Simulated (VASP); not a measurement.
These are PBE GGA, VASP's PBE PAW potentials (set 64) (plane waves; VASP 6.6.1) values and carry that method's errors.

VASP ran on this input.

**INCAR**
```
# general
SYSTEM  = GaIn3P4
PREC    = Accurate
ENCUT   = 400   # plane-wave cut-off (eV)
LREAL   = .FALSE.   # projection in real space or not
LASPH   = .TRUE.   # aspherical one-centre terms

# electronic loop
EDIFF   = 1E-6   # SCF stop (eV)
NELM    = 100   # most electronic steps
ALGO    = Normal   # blocked Davidson
LMAXMIX = 4   # l cut-off of mixed one-centre charges

# smearing
ISMEAR  = 0
SIGMA   = 0.05   # width (eV)

# functional
GGA     = PE   # PBE

# output
LWAVE   = .TRUE.
LCHARG  = .FALSE.
```

**KPOINTS**
```
Automatic mesh
0
gamma
 4 4 4
0 0 0
```

File POSCAR:
```
GaIn3P4
1
    5.8440890166     0.0000000000     0.0000000000
    0.0000000000     5.8440890166     0.0000000000
    0.0000000000     0.0000000000     5.8440890166
In P Ga
3 4 1
Direct
  0.0000000000   0.0000000000   0.0000000000
  0.5000000000   0.5000000000   0.0000000000
  0.5000000000   0.0000000000   0.5000000000
  0.2390424554   0.2609575446   0.2609575446
  0.7609575446   0.7390424554   0.2609575446
  0.7609575446   0.2609575446   0.7390424554
  0.2390424554   0.7390424554   0.7390424554
  0.0000000000   0.5000000000   0.5000000000
```

POTCAR, in this order: In_d P Ga_d (PBE.64 set). Program: vasp_std.

The run wrote:

### OUTCAR
```
 ion  position               nearest neighbor table
   1  0.000  0.000  0.000-   4 2.57   5 2.57   6 2.57   7 2.57
   2  0.500  0.500  0.000-   4 2.57   5 2.57   6 2.57   7 2.57
   3  0.500  0.000  0.500-   4 2.57   5 2.57   6 2.57   7 2.57
   4  0.239  0.261  0.261-   8 2.42   2 2.57   3 2.57   1 2.57
   5  0.761  0.739  0.261-   8 2.42   2 2.57   3 2.57   1 2.57
   6  0.761  0.261  0.739-   8 2.42   2 2.57   3 2.57   1 2.57
   7  0.239  0.739  0.739-   8 2.42   2 2.57   3 2.57   1 2.57
   8  0.000  0.500  0.500-   4 2.42   5 2.42   6 2.42   7 2.42
  LATTYP: Found a simple cubic cell.
 ALAT       =     5.8440890166
 Subroutine PRICEL returns:
 Original cell was already a primitive cell.
 Subroutine GETGRP returns: Found 24 space group operations
The static configuration has the point symmetry D_2d.
 The point group associated with its full space group is T_d .
The dynamic configuration has the point symmetry D_2d.
 Subroutine INISYM returns: Found 24 space group operations
 Subroutine IBZKPT returns following result:
 Found     10 irreducible k-points:

 Following reciprocal coordinates:
            Coordinates               Weight
  0.000000  0.000000  0.000000      1.000000
  0.250000  0.000000  0.000000      6.000000
...
```

### OSZICAR
```
       N       E                     dE             d eps       ncg     rms          rms(c)
DAV:   1     0.638309972217E+03    0.63831E+03   -0.28085E+04   860   0.172E+03
DAV:   2     0.577379975428E+02   -0.58057E+03   -0.56990E+03   900   0.464E+02
DAV:   3    -0.302689119647E+02   -0.88007E+02   -0.85508E+02   998   0.190E+02
DAV:   4    -0.355043946477E+02   -0.52355E+01   -0.52088E+01  1088   0.454E+01
DAV:   5    -0.356953127732E+02   -0.19092E+00   -0.19062E+00  1293   0.872E+00    0.104E+01
DAV:   6    -0.342789985998E+02    0.14163E+01   -0.32903E+00  1224   0.178E+01    0.610E+00
DAV:   7    -0.342082966283E+02    0.70702E-01   -0.12902E+00  1285   0.485E+00    0.233E+00
DAV:   8    -0.342056288906E+02    0.26677E-02   -0.17206E-01  1184   0.374E+00    0.912E-01
DAV:   9    -0.342068847464E+02   -0.12559E-02   -0.36361E-02  1144   0.224E+00    0.315E-01
DAV:  10    -0.342063278345E+02    0.55691E-03   -0.60098E-03  1277   0.779E-01    0.166E-01
DAV:  11    -0.342066676151E+02   -0.33978E-03   -0.15885E-03  1181   0.227E-01    0.122E-01
DAV:  12    -0.342066432497E+02    0.24365E-04   -0.13622E-04  1037   0.847E-02    0.496E-02
DAV:  13    -0.342066836379E+02   -0.40388E-04   -0.15676E-04   946   0.419E-02    0.584E-02
DAV:  14    -0.342066694382E+02    0.14200E-04   -0.46240E-05   943   0.339E-02    0.485E-03
DAV:  15    -0.342066698721E+02   -0.43396E-06   -0.53886E-06   848   0.957E-03
   1 F= -.34206670E+02 E0= -.34206670E+02  d E =-.488280E-13
```

### OUTCAR
```
------------------------ aborting loop because EDIFF is reached ----------------------------------------
  FORCE on cell =-STRESS in cart. coord.  units (eV):
  Direction    XX          YY          ZZ          XY          YZ          ZX
  --------------------------------------------------------------------------------------
  Total       -0.0747548     -0.0747548     -0.0747548      0.0000000      0.0000000      0.0000000
  in kB       -0.6000660     -0.6000660     -0.6000660      0.0000000      0.0000000      0.0000000
  external PRESSURE =      -0.6000660 kB  Pullay stress =       0.0000000 kB
  volume of cell :      199.60
      direct lattice vectors                 reciprocal lattice vectors
     5.844089017  0.000000000  0.000000000     0.171113068  0.000000000  0.000000000
     0.000000000  5.844089017  0.000000000     0.000000000  0.171113068  0.000000000
     0.000000000  0.000000000  5.844089017     0.000000000  0.000000000  0.171113068
 POSITION                                       TOTAL-FORCE (eV/Angst)
 -----------------------------------------------------------------------------------
      0.00000      0.00000      0.00000        -0.000000     -0.000000      0.000000
      2.92204      2.92204      0.00000         0.000000     -0.000000      0.000000
      2.92204      0.00000      2.92204         0.000000      0.000000      0.000000
      1.39699      1.52506      1.52506         0.009578     -0.009578     -0.009578
      4.44710      4.31903      1.52506        -0.009578      0.009578     -0.009578
      4.44710      1.52506      4.31903        -0.009578     -0.009578      0.009578
      1.39699      4.31903      4.31903         0.009578      0.009578      0.009578
      0.00000      2.92204      2.92204         0.000000     -0.000000      0.000000
 -----------------------------------------------------------------------------------
    total drift:                                0.000000      0.000000     -0.000000
  FREE ENERGIE OF THE ION-ELECTRON SYSTEM (eV)
  ---------------------------------------------------
  free  energy   TOTEN  =       -34.2066698721 eV

  energy  without entropy=      -34.2066698721  energy(sigma->0) =      -34.20666987
```
(Selected blocks of OUTCAR.)
